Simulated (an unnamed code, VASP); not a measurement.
# Te3As2 in two plane-wave programs, part 2 of 2

One calculation is typed for both programs; each brings its own data sets. How far apart do they land? The cell is taken from a series of runs on this material, whose earlier steps may have relaxed, scaled, displaced or heated it; both programs get it as it stands.

VASP 6.6.1 and the unnamed code.

So far: Starting point; the unnamed code: single point, PBE; VASP: single point, PBE; Comparison.

**5. VASP: single point, PBE, spin-orbit coupling**

Level of this step: PBE, spin-orbit coupling; plane waves and PAW (Te, As) (VASP).

A single point takes one fixed geometry, so differences don't come from the geometry; what else differs is listed under the comparison.

The input, INCAR:

```
SYSTEM = Te3As2
PREC = Accurate
ENCUT = 400
EDIFF = 1E-06
NELM = 200
ISMEAR = -1
SIGMA = 0.02
LREAL = .FALSE.
ALGO = Normal
GGA = PE
LNONCOLLINEAR = .TRUE.
MAGMOM = 0 0 0 0 0 0 0 0 0 0 0 0 0 0 0
NBANDS = 40
GGA_COMPAT = .FALSE.
LASPH = .TRUE.
LSORBIT = .TRUE.
LORBIT = 11
LWAVE = .FALSE.
LCHARG = .FALSE.
ISIF = 2
LDIPOL = .TRUE.
IDIPOL = 3
DIPOL = 0.5 0.5 0.5
LVHAR = .TRUE.
EFERMI = MIDGAP
NELMDL = -8
KPAR = 2
```

The input, POSCAR:

```
Te3As2
1.0
    4.0679918065      0.0000000000      0.0000000000
   -2.0339959032      3.5229842468      0.0000000000
    0.0000000000      0.0000000000     37.1000000000
Te As
3 2
Direct
    1.0000000000      0.0000000000      0.5000000000
    0.6666666666      0.3333333334      0.5934760859
    0.3333333333      0.6666666667      0.4065239141
    0.3333333333      0.6666666667      0.5501909022
    0.6666666666      0.3333333334      0.4498090978
```

The input, KPOINTS:

```
Automatic mesh
0
Gamma
6 6 1
0 0 0
```

Potentials, in the order of the species: Te and As (PBE family, release 64).

Started as:

```bash
$ mpirun -np 2 vasp_ncl
```

Numbers of over 12 decimals in the logs are rounded to 6 here.

What it wrote:

```text
[... set-up lines as in an earlier step ...]
 entering main loop
       N       E                     dE             d eps       ncg     rms          rms(c)
DAV:   1     0.190644308928E+03    0.19064E+03   -0.69712E+03   576   0.777E+02
DAV:   2     0.818899621713E+01   -0.18246E+03   -0.17609E+03   880   0.159E+02
DAV:   3    -0.180727847922E+02   -0.26262E+02   -0.26065E+02   696   0.655E+01
DAV:   4    -0.191215187129E+02   -0.10487E+01   -0.10417E+01   776   0.162E+01
[...]
DAV:  24    -0.191060227191E+02   -0.30789E-05   -0.58644E-08   392   0.571E-04    0.224E-04
DAV:  25    -0.191060245639E+02   -0.18448E-05   -0.21047E-08   368   0.405E-04    0.921E-05
DAV:  26    -0.191060255283E+02   -0.96441E-06   -0.14503E-08   368   0.312E-04
   1 F= -.19106026E+02 E0= -.19106026E+02  d E =-.208985E-07  mag=     0.0000     0.0000    -0.0000
```

Parts of OUTCAR (step 5):

```text
  Total        0.0890536      0.0890536      0.1221804      0.0000000      0.0000000     -0.0000000
  in kB        0.2683473      0.2683473      0.3681693      0.0000000      0.0000000     -0.0000000
  external PRESSURE =       0.3016213 kB  Pullay stress =       0.0000000 kB

 POSITION                                       TOTAL-FORCE (eV/Angst)
 -----------------------------------------------------------------------------------
      0.00000      0.00000     18.55000        -0.000000      0.000000      0.000000
      2.03400      1.17433     22.01796        -0.000000     -0.000000      0.024661
     -0.00000      2.34866     15.08204         0.000000      0.000000     -0.024661
     -0.00000      2.34866     20.41208        -0.000000      0.000000     -0.009099
      2.03400      1.17433     16.68792         0.000000     -0.000000      0.009099
 -----------------------------------------------------------------------------------
    total drift:                                0.000000     -0.000000     -0.000000

  FREE ENERGIE OF THE ION-ELECTRON SYSTEM (eV)
  ---------------------------------------------------
  free  energy   TOTEN  =       -19.1060255283 eV

  energy  without entropy=      -19.1060255074  energy(sigma->0) =      -19.10602552

 magnetization (x)
# of ion       s       p       d       tot
------------------------------------------
    1        0.000   0.000   0.000   0.000
    2        0.000   0.000   0.000   0.000
    3        0.000   0.000   0.000   0.000
    4        0.000   0.000   0.000   0.000
    5        0.000   0.000   0.000   0.000
--------------------------------------------------
tot          0.000   0.000   0.000   0.000

 magnetization (y)
# of ion       s       p       d       tot
------------------------------------------
    1        0.000  -0.000   0.000  -0.000
    2        0.000   0.000   0.000   0.000
    3        0.000  -0.000   0.000  -0.000
    4        0.000   0.000   0.000   0.000
    5        0.000   0.000   0.000   0.000
--------------------------------------------------
tot          0.000  -0.000   0.000   0.000

 magnetization (z)
# of ion       s       p       d       tot
------------------------------------------
    1        0.000   0.000  -0.000   0.000
    2        0.000   0.000   0.000   0.000
    3        0.000   0.000   0.000   0.000
    4        0.000   0.000   0.000   0.000
    5        0.000   0.000   0.000   0.000
--------------------------------------------------
tot          0.000   0.000  -0.000   0.000

[... 1 part as in an earlier step ...]

[... 2 further parts left out ...]
[key lines of the parts left out:]
E-fermi :  -1.7928
```

**6. The unnamed code: single point, PBE, spin-orbit coupling**

The same cell, functional, mesh and smearing now go to the unnamed code, which takes its cutoff from its data sets.

The cell is taken from a series of runs on this material, whose earlier steps may have relaxed, scaled, displaced or heated it; both programs get it as it stands.

The input, input.yaml:

```yaml
crystal:
  lattice:
    - [4.0679918065, 0.0, 0.0]
    - [-2.0339959032, 3.5229842468, 0.0]
    - [0.0, 0.0, 37.1]
  atoms:
    - { symbol: Te, position: [0.0, 0.0, 0.5] }
    - { symbol: As, position: [0.3333333333, 0.6666666667, 0.5501909022] }
    - { symbol: As, position: [0.6666666667, 0.3333333333, 0.4498090978] }
    - { symbol: Te, position: [0.6666666667, 0.3333333333, 0.5934760859] }
    - { symbol: Te, position: [0.3333333333, 0.6666666667, 0.4065239141] }
  periodic: [true, true, false]
kpoints:
  mp_grid: { grid: [6, 6, 1] }
  band_path:
    path:
      - [0, 0, 0]
      - [0.5, 0, 0]
      - [0.3333333333333, 0.3333333333333, 0]
      - [0, 0, 0]
    npoints: 10
hamiltonian:
  xc: pbe
  pseudopotentials: { kind: paw_fr, paw: { folder: soft_1 } }
scf:
  occupations: { method: fermi_dirac, width: 0.02 }
  n_extra_bands: 10
magnetization:
  noncollinear: true
  spin_orbit: true
output:
  eigenvalues: true
```

Started as:

```bash
$ dft run input.yaml --threads 4 --pin off --max-ram 17510MiB --backend cpu --events-out ev --progress --plain --runs-dir out
```

What it wrote:

```text
[...]
non-collinear run that drives no moment, with spin-orbit: no starting moment large enough to seed its density (crystal.atoms[].spin), no starting occupations that ask for one, no magnetisation constraint and no magnetic field, so the semilocal B_xc is pinned to zero
Crystal: 5 atoms, lattice volume = 531.698 Å³
Basis set: ecut = 420 eV, 10407 PW (Γ)
[...]
k-point 0: bands = [... 74 lower, -5.3007, -5.3007, -4.9988, -4.9988, -4.2869, -4.2869, -3.9026, -3.9026, ... 6 higher]
  k-point 1: bands = [... 74 lower, -5.1748, -5.1748, -4.8946, -4.8946, -3.9198, -3.9198, -3.4636, -3.4636, ... 6 higher]
  k-point 2: bands = [... 74 lower, -5.6418, -5.6418, -5.2592, -5.2592, -3.7205, -3.7205, -3.1113, -3.1113, ... 6 higher]
  k-point 6: bands = [... 74 lower, -5.5273, -5.5273, -5.4823, -5.4823, -3.4039, -3.4039, -2.8544, -2.8544, ... 6 higher]
[key lines of the parts left out:]
SCF converged after 8 iterations
Magnetization: |M| = 0.0000 μB,  M = (+0.0000, +0.0000, +0.0000) μB
Free energy (F): -30660.835080 eV
Fermi energy:    -4.572831 eV
```

Elapsed: 91 s, on 4 threads of Arm Neoverse V2, shared host; peak memory 3 GiB.

**7. Comparison**

What differs besides the data sets and the points named for the pairs above, as far as they apply: spin-orbit coupling enters by fully relativistic files in the unnamed code and inside the spheres in VASP; the data sets hold 78 valence electrons in the unnamed code (on its PAW fully relativistic soft_1 files) and 28 in VASP. Total energies have different zeros and are not compared.

Both answers:

```tsv
quantity	unnamed code	VASP	difference
gap on the k mesh (eV)	0.608	0.610	-0.003
```

A gap on the mesh is an upper bound, since the band edges may lie between its points. Where the cell holds vacuum, a pressure given here is an average over it and none of the material.

**8. What came out**

| Item | Value |
| --- | --- |
| difference in gap on the k mesh (single point, PBE) | 0.012 eV |
| difference in gap on the k mesh (single point, PBE, spin-orbit coupling) | -0.0026 eV |

What this shows: The difference in gap on the k mesh is 0.012 eV (single point, PBE), within the 0.08 eV picked in this series as the mark of a large difference. The data sets hold unlike numbers of valence electrons (78 in the unnamed code and 28 in VASP), so part of the differences may come from the potentials. How closely two codes agree says nothing of how well the functional describes the real material.

[Lines on the potential files, build, host, timing and source positions are cut from VASP's logs without a mark.]

[Logs are printed without paths, hosts, clocks, repeated set-up lines and the standing remarks that a program may print on its own settings, such as how far it seeks lower states.]

[Hosts, paths, dates, database ids (printed as entryN), source tags and the programs' standing remarks are cut or masked in the printed files.]

[VASP runs that did not converge can be left out without a line of their own.]
